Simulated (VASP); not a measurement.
Here is the system:

```xyz
2
Lattice="2.8790 0.0000 0.0432 0.0000 2.8790 0.0000 0.0432 0.0000 2.8790" Properties=species:S:1:pos:R:3 pbc="T T T"
Ga     1.4611     1.4395     1.4611
Co     0.0000     0.0000     0.0000
```

These are PBE GGA, VASP's PBE PAW potentials (set 64) (plane waves; VASP) values and carry that method's errors. Numerical set-up: 480 eV cut-off, 12×12×12 Γ-centred mesh, first-order Methfessel-Paxton smearing of 0.10 eV, potentials Ga_d Co.

Give the stress tensor in GPa (positive for a compressed cell).

```
 0.79   0.00  -3.36
 0.00   0.83   0.00
-3.36   0.00   0.79
```
The pressure is its mean diagonal, 0.80 GPa.

The compound is CoGa in the CsCl type structure. This cell was strained or had an atom moved on purpose. The run is not spin-polarised, so no magnetic state was tried.
